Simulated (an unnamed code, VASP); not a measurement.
# As in two plane-wave programs, part 2 of 2

One calculation is typed for both programs; each brings its own data sets. How far apart do they land? The structure shown is the end of the unnamed-code relaxation below.

VASP 6.6.1 and the unnamed code.

So far: The starting structure; the unnamed code: relaxation, PBE; VASP: single point, PBE, pair 1; Comparison.

## 6. VASP: single point, PBE, pair 2

Level of this step: PBE; plane waves and PAW (As) (VASP).

The same cell, functional and mesh now go to VASP, with its own data sets.

Input file INCAR:

```
SYSTEM = As
PREC = Accurate
ENCUT = 400
EDIFF = 1E-06
NELM = 120
ISMEAR = 0
SIGMA = 0.01
LREAL = .FALSE.
ALGO = Normal
GGA = PE
NBANDS = 11
LORBIT = 11
LWAVE = .FALSE.
LCHARG = .FALSE.
ISIF = 2
LDIPOL = .TRUE.
IDIPOL = 3
DIPOL = 0.5 0.5 0.376
LVHAR = .TRUE.
LASPH = .TRUE.
GGA_COMPAT = .FALSE.
EFERMI = MIDGAP
NELMDL = -8
KPAR = 2
```

Input file POSCAR:

```
As
1.0
    3.4980515778      0.0000000000      0.0000000000
   -1.7490257889      3.1230943609      0.0000000000
    0.0000000000      0.0000000000     26.5800000000
As
2
Direct
    0.3343732053      0.6687464106      0.4026578025
    0.6656267946      0.3312535892      0.3497876452
```

Input file KPOINTS:

```
Automatic mesh
0
Gamma
9 9 1
0 0 0
```

PAW data sets: As (PBE family, release 64).

On the command line:

```
> mpirun -np 2 vasp_std
```

Numbers of over 12 decimals in the logs are rounded to 6 here.

What it wrote:

```text
[... set-up lines as in an earlier step ...]
 entering main loop
       N       E                     dE             d eps       ncg     rms          rms(c)
DAV:   1     0.599878144993E+02    0.59988E+02   -0.25115E+03   550   0.475E+02
DAV:   2    -0.362427368231E+01   -0.63612E+02   -0.56439E+02   878   0.897E+01
DAV:   3    -0.930431219689E+01   -0.56800E+01   -0.56704E+01   800   0.372E+01
DAV:   4    -0.937758491882E+01   -0.73273E-01   -0.73248E-01   764   0.499E+00
[...]
DAV:  19    -0.931215591779E+01   -0.10246E-04   -0.49261E-07   781   0.171E-03    0.363E-04
DAV:  20    -0.931216489786E+01   -0.89801E-05   -0.34793E-07   669   0.138E-03    0.347E-04
DAV:  21    -0.931216572953E+01   -0.83166E-06   -0.64027E-09   647   0.271E-04
   1 F= -.93121657E+01 E0= -.93121657E+01  d E =0.000000E+00
```

From OUTCAR (step 6):

```text
  Total        1.2704359      0.2631853      0.1187237      0.0000000      0.0045744      0.0000000
  in kB        7.0096616      1.4521313      0.6550608      0.0000000      0.0252396      0.0000000
  external PRESSURE =       3.0389512 kB  Pullay stress =       0.0000000 kB

 POSITION                                       TOTAL-FORCE (eV/Angst)
 -----------------------------------------------------------------------------------
     -0.00000      2.08856     10.70264         0.000000      0.003262      0.089526
      1.74903      1.03454      9.29736         0.000000     -0.003262     -0.089526
 -----------------------------------------------------------------------------------
    total drift:                               -0.000000      0.000000      0.000032

  FREE ENERGIE OF THE ION-ELECTRON SYSTEM (eV)
  ---------------------------------------------------
  free  energy   TOTEN  =        -9.3121657295 eV

  energy  without entropy=       -9.3121657295  energy(sigma->0) =       -9.31216573

[... 1 part as in an earlier step ...]

[... 2 further parts left out ...]
[key lines of the parts left out:]
E-fermi :  -2.9723
```

The run ends at a pressure of 0.30 GPa, with forces up to 0.090 eV/Å.

## 7. Comparison

What differs besides the data sets and the points named for the pairs above, as far as they apply: the data sets hold 30 valence electrons in the unnamed code (on its PAW soft_1 files) and 10 in VASP. Total energies have different zeros and are not compared.

Compared:

| quantity | unnamed code | VASP | difference |
| --- | --- | --- | --- |
| gap on the k mesh (eV) | 1.256 | 1.260 | -0.004 |

Forces (eV/Å; atoms numbered as in POSCAR):

| atom | unnamed code x, y, z | VASP x, y, z |
| --- | --- | --- |
| As1 | 0.000, 0.000, 0.000 | 0.000, 0.003, 0.090 |
| As2 | 0.000, 0.000, 0.000 | 0.000, -0.003, -0.090 |

The forces differ by 52 meV/Å r.m.s., where the r.m.s. force is 0.000 eV/Å in the unnamed code and 0.052 eV/Å in VASP: the atoms lie near their places of rest in the unnamed code, so a percentage would say little (all taken over all components). A gap on the mesh is an upper bound, since the band edges may lie between its points. Where the cell holds vacuum, a pressure given here is an average over it and none of the material.

## 8. The unnamed code: relaxation, PBE

This run makes the geometry at which the two programs are then compared.

The structure compared here is the end of the unnamed-code relaxation.

Input file input.yaml:

```yaml
crystal:
  lattice:
    - [3.60623874, 0.0, 0.0]
    - [-1.80311937, 3.0606324737, 0.0]
    - [0.0, 0.0, 26.58]
  atoms:
    - { symbol: As, position: [0.3329851718, 0.6659703437, 0.4024743472] }
    - { symbol: As, position: [0.6670148282, 0.3340296563, 0.3499711005] }
  periodic: [true, true, false]
kpoints:
  mp_grid: { grid: [9, 9, 1] }
hamiltonian:
  xc: pbe
  pseudopotentials: { kind: paw, paw: { folder: soft_1 } }
scf:
  occupations: { method: fixed }
output:
  forces: true
  stress: true
  eigenvalues: true
relax:
  adjacent_minimum: "off"
  f_tol: 0.001
  max_steps: 60
```

On the command line:

```
> dft run input.yaml --threads 4 --pin off --max-ram 16384MiB --backend cpu --events-out ev --progress --plain --runs-dir out
```

What it wrote:

```text
[...]
Crystal: 2 atoms, lattice volume = 293.373 Å³
Basis set: ecut = 420 eV, 5661 PW (Γ), exchange–correlation on 50×48×360 points (8 copies of the dense FFT grid, shifted against one another)
Bands: 19, of which v1, the nominal top of the filled ones, is band 15 counted from 1 (14 counted from 0)
Symmetry: 4 space group operations
[...]
° read free of the cell's end (the report's vacuum.weakly_bound_levels)
--- Relaxed structure (5 steps of the walk, 5 accepted, 0 SCFs on fresh bases) ---
  F+E_penalty+E_count = -9712.27225904 eV   max|allowed force component| = 1.244e-5 eV/Å
  cell:  # Å, volume = 293.3733 Å³
    - [3.60623874, 0.0, 0.0]
    - [-1.80311937, 3.0606324737, 0.0]
    - [0.0, 0.0, 26.58]
  atoms:
    - { symbol: As, position: [0.332600, 0.665199, 0.402566] }
    - { symbol: As, position: [0.667400, 0.334801, 0.349880] }
[key lines of the parts left out:]
SCF converged after 3 iterations
Free energy (F): -9712.272259 eV
Fermi energy:    -5.155008 eV
P = ½ c Tr σ = 0.6555 N/m
```

The job ended after 7.1 s (4 threads of Intel Xeon Platinum 8488C (Sapphire Rapids), shared host; peak memory 0.64 GiB).

## 9. VASP: single point, PBE, pair 3

The same cell, functional and mesh now go to VASP, with its own data sets.

INCAR is that of step 6.

Input file POSCAR:

```
As
1.0
    3.6062387400      0.0000000000      0.0000000000
   -1.8031193700      3.0606324737      0.0000000000
    0.0000000000      0.0000000000     26.5800000000
As
2
Direct
    0.3325995706      0.6651991412      0.4025656347
    0.6674004294      0.3348008588      0.3498798130
```

KPOINTS is that of step 6.

On the command line:

```
> mpirun -np 2 vasp_std
```

What it wrote:

```text
[... set-up lines as in an earlier step ...]
 entering main loop
       N       E                     dE             d eps       ncg     rms          rms(c)
DAV:   1     0.581797874266E+02    0.58180E+02   -0.24636E+03   550   0.471E+02
DAV:   2    -0.381925753263E+01   -0.61999E+02   -0.54847E+02   899   0.900E+01
DAV:   3    -0.932971689538E+01   -0.55105E+01   -0.54968E+01   801   0.370E+01
DAV:   4    -0.938621914267E+01   -0.56502E-01   -0.56476E-01   746   0.433E+00
[...]
DAV:  21    -0.932271887610E+01   -0.23881E-05   -0.40884E-08   624   0.476E-04    0.102E-04
DAV:  22    -0.932272016186E+01   -0.12858E-05   -0.37206E-08   646   0.409E-04    0.471E-05
DAV:  23    -0.932272029423E+01   -0.13236E-06   -0.11201E-09   531   0.971E-05
   1 F= -.93227203E+01 E0= -.93227203E+01  d E =0.000000E+00
```

From OUTCAR (step 9):

```text
  Total        0.2129945      0.8317070      0.1152368      0.0000000     -0.0030552      0.0000000
  in kB        1.1632103      4.5421380      0.6293338      0.0000000     -0.0166854      0.0000000
  external PRESSURE =       2.1115607 kB  Pullay stress =       0.0000000 kB

 POSITION                                       TOTAL-FORCE (eV/Angst)
 -----------------------------------------------------------------------------------
      0.00000      2.03593     10.70019        -0.000000     -0.002096      0.087288
      1.80312      1.02470      9.29981         0.000000      0.002096     -0.087288
 -----------------------------------------------------------------------------------
    total drift:                               -0.000000     -0.000000      0.000003

  FREE ENERGIE OF THE ION-ELECTRON SYSTEM (eV)
  ---------------------------------------------------
  free  energy   TOTEN  =        -9.3227202942 eV

  energy  without entropy=       -9.3227202942  energy(sigma->0) =       -9.32272029

[... 1 part as in an earlier step ...]

[... 2 further parts left out ...]
[key lines of the parts left out:]
E-fermi :  -3.0673
```

The run ends at a pressure of 0.21 GPa, with forces up to 0.087 eV/Å.

## 10. Side by side

What differs besides the data sets and the points named for the pairs above, as far as they apply: the data sets hold 30 valence electrons in the unnamed code (on its PAW soft_1 files) and 10 in VASP. Total energies have different zeros and are not compared.

Both answers:

| quantity | unnamed code | VASP | difference |
| --- | --- | --- | --- |
| gap on the k mesh (eV) | 1.342 | 1.345 | -0.003 |

Forces (eV/Å; atoms numbered as in POSCAR):

| atom | unnamed code x, y, z | VASP x, y, z |
| --- | --- | --- |
| As1 | 0.000, 0.000, 0.000 | 0.000, -0.002, 0.087 |
| As2 | 0.000, 0.000, 0.000 | 0.000, 0.002, -0.087 |

The forces differ by 50 meV/Å r.m.s., where the r.m.s. force is 0.000 eV/Å in the unnamed code and 0.050 eV/Å in VASP: the atoms lie near their places of rest in the unnamed code, so a percentage would say little (all taken over all components). A gap on the mesh is an upper bound, since the band edges may lie between its points. Where the cell holds vacuum, a pressure given here is an average over it and none of the material.

## 11. Outcome

| Quantity | Value |
| --- | --- |
| r.m.s. force difference (single point, PBE, pair 1) | 50 meV/Å |
| r.m.s. force difference (single point, PBE, pair 2) | 52 meV/Å |
| r.m.s. force difference (single point, PBE, pair 3) | 50 meV/Å |

What this shows: The r.m.s. force difference is 52 meV/Å (single point, PBE, pair 2), beyond the 12 meV/Å picked in this series as the mark of a large difference. The data sets hold unlike numbers of valence electrons (30 in the unnamed code and 10 in VASP), so part of the differences may come from the potentials. What causes the difference of the single point, PBE, pair 1 pair stays open here. What causes the difference of the single point, PBE, pair 2 pair stays open here. What causes the difference of the single point, PBE, pair 3 pair stays open here. 14 further pairs of this series are not shown here. How closely two codes agree says nothing of how well the functional describes the real material.

[Lines on the potential files, build, host, timing and source positions are cut from VASP's logs without a mark.]

[Logs are printed without paths, hosts, clocks, repeated set-up lines and the standing remarks that a program may print on its own settings, such as how far it seeks lower states.]

[Hosts, paths, dates, database ids (printed as entryN), source tags and the programs' standing remarks are cut or masked in the printed files.]

[VASP runs that did not converge can be left out without a line of their own.]
